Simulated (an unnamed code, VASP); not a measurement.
# TePdSe: VASP beside the unnamed code

Contents of INCAR:

```
SYSTEM = TePdSe
PREC = Accurate
ENCUT = 520
EDIFF = 1E-7
ISMEAR = 0
SIGMA = 0.1
LREAL = .FALSE.
LASPH = .TRUE.
NELM = 100
ALGO = Fast
ISIF = 2
LWAVE = .FALSE.
LCHARG = .FALSE.
LDIPOL = .TRUE.
IDIPOL = 3
DIPOL = 0.5 0.5 0.392
GGA = PE
IVDW = 12
NBANDS = 31
```

Contents of KPOINTS:

```
regular mesh
0
G
  9 9 1
  0 0 0
```

The input POSCAR:

```
TePdSe
1.0
    3.6840129341      0.0000000000      0.0000000000
   -1.8420064670      3.1904487888      0.0000000000
    0.0000000000      0.0000000000     23.6296283445
Pd Se Te
2 2 2
Direct
    0.0000000000      0.0000000000      0.2601886533
    1.1666666667      1.6666666667      0.5303924025
    0.3333333333      0.6666666667      0.3201410560
    0.8333333333      1.0000000000      0.5903448053
    0.3333333333      0.6666666667      0.1904388818
    0.8333333333      1.0000000000      0.4606426311
```

Input for the unnamed code:

```yaml
crystal:
  lattice:
    - [3.6840129341, 0.0, 0.0]
    - [-1.842006467, 3.1904487888, 0.0]
    - [0.0, 0.0, 23.6296283445]
  atoms:
    - { symbol: Pd, position: [0.0, 0.0, 0.2601886533] }
    - { symbol: Se, position: [0.3333333333, 0.6666666667, 0.320141056] }
    - { symbol: Te, position: [0.3333333333, 0.6666666667, 0.1904388818] }
    - { symbol: Pd, position: [1.1666666667, 1.6666666667, 0.5303924025] }
    - { symbol: Se, position: [0.8333333333, 1.0, 0.5903448053] }
    - { symbol: Te, position: [0.8333333333, 1.0, 0.4606426311] }
basis:
  ecutwfc: 420
kpoints:
  mp_grid: { grid: [9, 9, 1] }
hamiltonian:
  xc: pbe
  dispersion: d3bj
scf:
  occupations: { method: gaussian, width: 0.1 }
output:
  forces: true
  eigenvalues: true
  write_density: true
  write_potential: true
  elf: true
  volumetric_format: npy
efield:
  axis: 3
  dipole_correction: true
  ramp_width: 0.04
```

Alike in both runs: task single point; functional PBE; dispersion D3(BJ); k mesh 9 × 9 × 1; occupations gaussian, width 0.1 eV; no spin polarisation.

```csv
,VASP,unnamed code
version,VASP 6.6.1,unnamed code
potentials or method,"VASP PAW PBE potentials, release 64 (Pd, Se, Te)","scalar-relativistic, plane waves, PAW"
plane-wave cutoff (eV),520,420
valence electrons in the cell,44,100
```

```csv
,VASP,unnamed code,unnamed code less VASP
gap on the k mesh at the Fermi level (eV),none,none,-
rms of the force components (eV/Å),0.137,0.138,+0.0018
"work function, face that differs most (eV)",4.31,4.39,+0.084
```

A gap of «none» marks a metal or a gap that the smearing closes. The functional is the same, so the differences come from potentials, cutoffs and numerics. The two sets of potentials don't hold the same shells in valence. The unnamed code warned: «xc_potential_rough_in_thin_density».

Spin-orbit coupling is left out, which matters for the levels of Te.

How long it took:

|  | VASP | unnamed code |
| --- | --- | --- |
| wall time | not given | 67 s |
| run on | 1 core | 1 thread |
| processor | Intel Xeon Platinum 8488C (Sapphire Rapids) | Intel Xeon Platinum 8259CL (Skylake/Cascade Lake) |
| launch command | `mpirun -np 1 vasp_std > vasp.out` | `dft run input.yaml --threads 1 --pin off --max-ram 3072MiB --backend cpu --events-out ev --progress --plain --runs-dir out` |

Each time is that of a single run on a shared host, so it is rough. A time includes anything else that the run computed. The unnamed code was a development build. These times show the scale of the cost.
